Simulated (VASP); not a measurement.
# LiPb (Pm-3m) in VASP: relaxation of cell and atoms with r2SCAN+D4

Aim: the relaxation of cell and atoms of LiPb with r2SCAN+D4.

All numbers are computed with VASP 6.6.1; they aren't measurements. Logs are shortened: lines on timing, memory, paths and dates and some standing lists are left out, and cuts for length are marked.

## (1) The cell of the first run

It takes space group Pm-3m (No. 221, cubic). Conventional cell: a = 3.484 Å, b = 3.484 Å, c = 3.484 Å, α = 90.00°, β = 90.00°, γ = 90.00°. Within 4.0 Å of Li (site symmetry m-3m) lie 8 Pb at 3.02 Å and 6 Li at 3.48 Å. Within 4.0 Å of Pb (site symmetry m-3m) lie 8 Li at 3.02 Å and 6 Pb at 3.48 Å.

## (2) Relaxation of cell and atoms, r2SCAN+D4

The input, POSCAR:

```
LiPb
1.0
    3.4841800000      0.0000000000      0.0000000000
    0.0000000000      3.4841800000      0.0000000000
    0.0000000000      0.0000000000      3.4841800000
Li Pb
1 1
Direct
    0.0000000000      0.0000000000      0.0000000000
    0.5000000000      0.5000000000      0.5000000000
```

The input, INCAR.step1:

```
ALGO     = Normal         # electronic algorithm
EDIFF    = 1E-5           # SCF threshold, eV
EDIFFG   = -0.005         # ionic threshold
ENCUT    = 830            # plane-wave cutoff, eV
GGA      = PE             # functional
GGA_COMPAT= False        
IBRION   = 2              # ionic algorithm
ISIF     = 3              # what is computed and relaxed
ISMEAR   = -1             # smearing method
LASPH    = True           # aspherical terms in the spheres
LCHARG   = False          # write CHGCAR
LREAL    = False          # projectors in reciprocal space
LWAVE    = True           # write WAVECAR
NELM     = 120            # most SCF steps
NELMIN   = 4            
NSW      = 100            # ionic steps
PREC     = Accurate       # precision mode
SIGMA    = 0.1            # smearing width, eV
```

The input, INCAR.step2:

```
ALGO     = Normal         # electronic algorithm
EDIFF    = 1E-7           # SCF threshold, eV
EDIFFG   = -0.01          # ionic threshold
ENCUT    = 830            # plane-wave cutoff, eV
GGA_COMPAT= False        
IBRION   = 2              # ionic algorithm
ISIF     = 3              # what is computed and relaxed
ISMEAR   = -1             # smearing method
ISTART   = 1            
IVDW     = 13             # dispersion correction
LASPH    = True           # aspherical terms in the spheres
LCHARG   = False          # write CHGCAR
LMIXTAU  = True         
LREAL    = False          # projectors in reciprocal space
LWAVE    = False          # write WAVECAR
METAGGA  = R2SCAN         # meta-GGA
NELM     = 120            # most SCF steps
NELMIN   = 4            
NSW      = 60             # ionic steps
PREC     = Accurate       # precision mode
SIGMA    = 0.1            # smearing width, eV
VDW_A1   = 0.51559235   
VDW_A2   = 5.77342911   
VDW_S6   = 1.0          
VDW_S8   = 0.6018749
```

The input, KPOINTS:

```
k-points
0
Gamma
  5 5 5
```

Potentials or basis: VASP PAW PBE potentials, release 64 (Li_sv, Pb_d).

Started as:

```
$ cat potpaw_PBE.64/Li_sv/POTCAR potpaw_PBE.64/Pb_d/POTCAR > POTCAR
$ cp INCAR.step1 INCAR
$ mpirun -np 1 vasp_std > vasp.out
$ cp INCAR.step2 INCAR
$ mpirun -np 1 vasp_std > vasp.out
```

OUTCAR:

```text
EDIFF = 1E-7
   EDIFFG = -0.01
   ENCUT = 830
   IBRION = 2
   ISIF = 3
   ISMEAR = -1
   ISTART = 1
   IVDW = 13
   LASPH = True
   LREAL = False
   METAGGA = R2SCAN
   NELM = 120
   NELMIN = 4
   NSW = 60
   PREC = Accurate

 ion  position               nearest neighbor table
   1  0.000  0.000  0.000-   2 3.02   2 3.02   2 3.02   2 3.02   2 3.02   2 3.02   2 3.02   2 3.02

   2  0.500  0.500  0.500-   1 3.02   1 3.02   1 3.02   1 3.02   1 3.02   1 3.02   1 3.02   1 3.02

  LATTYP: Found a simple cubic cell.
 ALAT       =     3.4841800000

  Lattice vectors:

 A1 = (   3.4841800000,   0.0000000000,   0.0000000000)
 A2 = (   0.0000000000,   3.4841800000,   0.0000000000)
 A3 = (   0.0000000000,   0.0000000000,   3.4841800000)

Analysis of symmetry for initial positions (statically):
=====================================================================
 Subroutine PRICEL returns:
 Original cell was already a primitive cell.

 Routine SETGRP: Setting up the symmetry group for a
 simple cubic supercell.

 Subroutine GETGRP returns: Found 48 space group operations
 (whereof 48 operations were pure point group operations)
 out of a pool of 48 trial point group operations.

The static configuration has the point symmetry O_h .

Analysis of symmetry for dynamics (positions and initial velocities):
=====================================================================
 Subroutine PRICEL returns:
 Original cell was already a primitive cell.

 Routine SETGRP: Setting up the symmetry group for a
 simple cubic supercell.

 Subroutine GETGRP returns: Found 48 space group operations
 (whereof 48 operations were pure point group operations)
 out of a pool of 48 trial point group operations.

The dynamic configuration has the point symmetry O_h .

 Subroutine INISYM returns: Found 48 space group operations
 (whereof 48 operations are pure point group operations),
 and found     1 'primitive' translations

----------------------------------------------------------------------------------------

                                     Primitive cell

  volume of cell :      42.2962

  direct lattice vectors                    reciprocal lattice vectors
     3.484180000  0.000000000  0.000000000     0.287011578  0.000000000  0.000000000
     0.000000000  3.484180000  0.000000000     0.000000000  0.287011578  0.000000000
     0.000000000  0.000000000  3.484180000     0.000000000  0.000000000  0.287011578

  length of vectors
     3.484180000  3.484180000  3.484180000     0.287011578  0.287011578  0.287011578

  position of ions in fractional coordinates (direct lattice)
     0.000000000  0.000000000  0.000000000
     0.500000000  0.500000000  0.500000000

  ion indices of the primitive-cell ions
   primitive index   ion index
                 1           1
                 2           2

----------------------------------------------------------------------------------------

 KPOINTS: k-points

Automatic generation of k-mesh.
 Grid dimensions read from file:
 generate k-points for:    5    5    5

 Generating k-lattice:

  Cartesian coordinates                     Fractional coordinates (reciprocal lattice)
     0.057402316  0.000000000  0.000000000     0.200000000  0.000000000  0.000000000
     0.000000000  0.057402316  0.000000000     0.000000000  0.200000000  0.000000000
     0.000000000  0.000000000  0.057402316     0.000000000  0.000000000  0.200000000

  Length of vectors
     0.057402316  0.057402316  0.057402316

  Shift w.r.t. Gamma in fractional coordinates (k-lattice)
     0.000000000  0.000000000  0.000000000

 Subroutine IBZKPT returns following result:
 ===========================================

 Found     10 irreducible k-points:

 Following reciprocal coordinates:
            Coordinates               Weight
  0.000000  0.000000  0.000000      1.000000
  0.200000  0.000000  0.000000      6.000000
  0.400000  0.000000  0.000000      6.000000
  0.200000  0.200000  0.000000     12.000000
  0.400000  0.200000  0.000000     24.000000
  0.400000  0.400000  0.000000     12.000000
  0.200000  0.200000  0.200000      8.000000
  0.400000  0.200000  0.200000     24.000000
  0.400000  0.400000  0.200000     24.000000
  0.400000  0.400000  0.400000      8.000000
   k-points           NKPTS =     10   k-points in BZ     NKDIM =     10   number of bands    NBANDS=     12
   number of dos      NEDOS =    301   number of ions     NIONS =      2
   total plane-waves  NPLWV =  46656
   dimension x,y,z NGX =    36 NGY =   36 NGZ =   36
   dimension x,y,z NGXF=    72 NGYF=   72 NGZF=   72
   ions per type =               1   1
   NGX,Y,Z   is equivalent  to a cutoff of  17.18, 17.18, 17.18 a.u.
   NGXF,Y,Z  is equivalent  to a cutoff of  34.35, 34.35, 34.35 a.u.
 SYSTEM =  unknown system
   PREC   = accura    normal or accurate (medium, high low for compatibility)
   ISTART =      1    job   : 0-new  1-cont  2-samecut
   ICHARG =      0    charge: 1-file 2-atom 10-const
   ISPIN  =      1    spin polarized calculation?
   LNONCOLLINEAR =      F non collinear calculations
   LSORBIT =      F    spin-orbit coupling
   LASPH  =      T    aspherical Exc in radial PAW
   ENCUT  =  830.0 eV  61.00 Ry    7.81 a.u.   8.18  8.18  8.18*2*pi/ulx,y,z
   NELM   =    120;   NELMIN=  4; NELMDL=  0     # of ELM steps
   EDIFF  = 0.1E-06   stopping-criterion for ELM
   LREAL  =      F    real-space projection
   EDIFFG = -.1E-01   stopping-criterion for IOM
   NSW    =     60    number of steps for IOM
   IBRION =      2    ionic relax: 0-MD 1-quasi-New 2-CG
   NFREE  =      1    steps in history (QN), initial steepest desc. (CG)
   ISIF   =      3    stress and relaxation
   ISYM   =      2    0-nonsym 1-usesym 2-fastsym
   POTIM  = 0.5000    time-step for ionic-motion
   TEBEG  =    0.0;   TEEND  =   0.0 temperature during run
   PSTRESS=    0.0 pullay stress
   NELECT =      17.0000    total number of electrons
   NUPDOWN=      -1.0000    fix difference up-down
   EMIN   =  10.00;   EMAX   =-10.00  energy-range for DOS
   EFERMI =   0.00;   METHOD = LEGACY
   ISMEAR =    -1;   SIGMA  =   0.10  broadening in eV -4-tet -1-fermi 0-gaus
   EFERMI_NEDOS =   21; number of points for ismear=-14 and -15
   IALGO  =     38    algorithm
   IMIX   =      4    mixing-type and parameters
     AMIX     =   0.40;   BMIX     =  1.00
     AMIX_MAG =   1.60;   BMIX_MAG =  1.00
  volume/ion in A,a.u.               =      21.15       142.71
  Fermi-wavevector in a.u.,A,eV,Ry     =   1.208158  2.283088 19.859700  1.459647
  Thomas-Fermi vector in A             =   2.343775
   LORBIT       =      0    0 simple, 1 ext, 2 COOP (PROOUT), +10 PAW based schemes
   METAGGA = R2SCAN    functional components
   LHFCALC =     F    Hartree Fock is set to
   AEXX    =    0.0000 exact exchange contribution
   IVDW    =    13    specifies the selected vdW correction
   LEPSILON=     F    determine dielectric tensor
   LRPA    =     F    only Hartree local field effects (RPA)
 conjugate gradient relaxation of ions
 non-spin polarized calculation
  energy-cutoff  :      830.00
  volume of cell :       42.30
 maximum number of plane-waves:      2312
 NGX is ok and might be reduce to    36
   NGX = 17   NGY = 17   NGZ = 17

--------------------------------------- Ionic step        1  -------------------------------------------

 number of electron      16.9999995 magnetization

 Free energy of the ion-electron system (eV)
  ---------------------------------------------------
  ext. energy  EPLUGINS =         0.00000000
  ---------------------------------------------------
  free energy    TOTEN  =       -59.24004892 eV

  energy without entropy =      -59.21107565  energy(sigma->0) =      -59.22556229

------------------------ aborting loop because EDIFF is reached ----------------------------------------

  DFT-D4 for vdW energy calculation

  Edisp (eV):   -0.13689

  FORCE on cell =-STRESS in cart. coord.  units (eV):
  Direction    XX          YY          ZZ          XY          YZ          ZX
  --------------------------------------------------------------------------------------
  -------------------------------------------------------------------------------------
  Total       0.17551     0.17551     0.17551    -0.00000     0.00000    -0.00000
  in kB       6.64848     6.64848     6.64848    -0.00000     0.00000    -0.00000
  external pressure =        6.65 kB  Pullay stress =        0.00 kB

 VOLUME and BASIS-vectors are now :
 -----------------------------------------------------------------------------
  energy-cutoff  :      830.00
  volume of cell :       42.30
      direct lattice vectors                 reciprocal lattice vectors
     3.484180000  0.000000000  0.000000000     0.287011578  0.000000000  0.000000000
     0.000000000  3.484180000  0.000000000     0.000000000  0.287011578  0.000000000
     0.000000000  0.000000000  3.484180000     0.000000000  0.000000000  0.287011578
[... 41 lines left out ...]
 POSITION                                       TOTAL-FORCE (eV/Angst)
 -----------------------------------------------------------------------------------
      0.00000      0.00000      0.00000         0.000000     -0.000000      0.000000
      1.74947      1.74947      1.74947        -0.000000      0.000000      0.000000
 -----------------------------------------------------------------------------------
    total drift:                                0.000000      0.000000      0.000000

  FREE ENERGIE OF THE ION-ELECTRON SYSTEM (eV)
  ---------------------------------------------------
  free  energy   TOTEN  =       -59.3783748995 eV

  energy  without entropy=      -59.3492730445  energy(sigma->0) =      -59.36382397

--------------------------------------- Ionic step        3  -------------------------------------------

 number of electron      16.9999997 magnetization

 Free energy of the ion-electron system (eV)
  ---------------------------------------------------
  ext. energy  EPLUGINS =         0.00000000
  ---------------------------------------------------
  free energy    TOTEN  =       -59.24384349 eV

  energy without entropy =      -59.21467729  energy(sigma->0) =      -59.22926039

 E-fermi :   5.9895     XC(G=0): -10.3153

 val. band max:        5.9606726202   @ k =   0.2000   0.2000   0.2000
 cond. band min:       6.3041311378   @ k =   0.2000   0.2000   0.2000
 fundamental gap:      0.3434585175
 Fermi energy:         5.9895165506

 k-point     1 :       0.0000    0.0000    0.0000
  band No.  band energies     occupation
      1     -42.7278      2.00000
      2     -11.7730      2.00000
      3     -11.7730      2.00000
      4     -11.4808      2.00000
      5     -11.4808      2.00000
      6     -11.4808      2.00000
      7      -5.4548      2.00000
      8       8.2342      0.00000
      9       8.2342      0.00000
     10       8.2342      0.00000
     11      12.4212      0.00000
     12      12.6638      0.00000

 k-point     2 :       0.2000    0.0000    0.0000
  band No.  band energies     occupation
      1     -42.7273      2.00000
      2     -11.7667      2.00000
      3     -11.6843      2.00000
      4     -11.5135      2.00000
      5     -11.5135      2.00000
      6     -11.4780      2.00000
      7      -5.0255      2.00000
      8       5.1601      1.99950
      9       8.8172      0.00000
     10       8.8172      0.00000
     11      12.5230      0.00000
     12      13.0368      0.00000
[... 144 lines left out ...]
 POSITION                                       TOTAL-FORCE (eV/Angst)
 -----------------------------------------------------------------------------------
      0.00000      0.00000      0.00000         0.000000     -0.000000      0.000000
      1.75225      1.75225      1.75225        -0.000000      0.000000      0.000000
 -----------------------------------------------------------------------------------
    total drift:                                0.000000      0.000000      0.000000

  FREE ENERGIE OF THE ION-ELECTRON SYSTEM (eV)
  ---------------------------------------------------
  free  energy   TOTEN  =       -59.3784908539 eV

  energy  without entropy=      -59.3493246529  energy(sigma->0) =      -59.36390775

 reached required accuracy - stopping structural energy minimisation
```

Wall time 2 min (1 thread of Intel Xeon 8481C, shared host); peak memory 0.23 GiB.

What came out:

```yaml
Free_energy: -59.3785 eV
Relaxed_volume: 21.52 Å³/atom
Relaxed_cell: a = 3.505 Å, b = 3.505 Å, c = 3.505 Å, α = 90.00°, β = 90.00°, γ = 90.00°
Space_group_after_relaxing_to_0.1_Å: Pm-3m (No. 221)
Energy_gained_by_relaxing: 0.8 meV/atom
Ionic_steps: 3
Pressure_after_relaxing: 0.0 GPa
Band_gap_on_the_k_mesh: zero (an odd number of electrons rules out a gap without spin polarisation)
Dispersion_energy_per_atom: -0.067 eV
```

The path:
```csv
step,energy change (eV),largest force (eV/Å),pressure (GPa),volume (Å³)
1,0.0000,0.0000,0.66,42.30
2,-0.0014,0.0000,0.19,42.84
3,-0.0016,0.0000,0.00,43.04
```

Final structure:
```
Li Pb
1.0
     3.50451    0.00000    0.00000
     0.00000    3.50451    0.00000
     0.00000    0.00000    3.50451
Li Pb
1 1
Direct
  0.00000 0.00000 0.00000
  0.50000 0.50000 0.50000
```

Levels at points of the mesh, in eV from the Fermi level:
```tsv
k point	band 6	band 7	band 8	band 9	band 10	band 11
(0.00, 0.00, 0.00)	-17.47	-11.44	2.24	2.24	2.24	6.43
```

Caveat: the k points lie up to 0.36 Å⁻¹ apart in the final cell, too coarse for converged energies and pressures of a metal; the PAW data sets were made with another functional, which shifts forces and pressure a little; spin-orbit coupling is left out, which moves the levels of the heavy elements.

The gap in the log of VASP goes by the Fermi energy; the results here count the filled bands.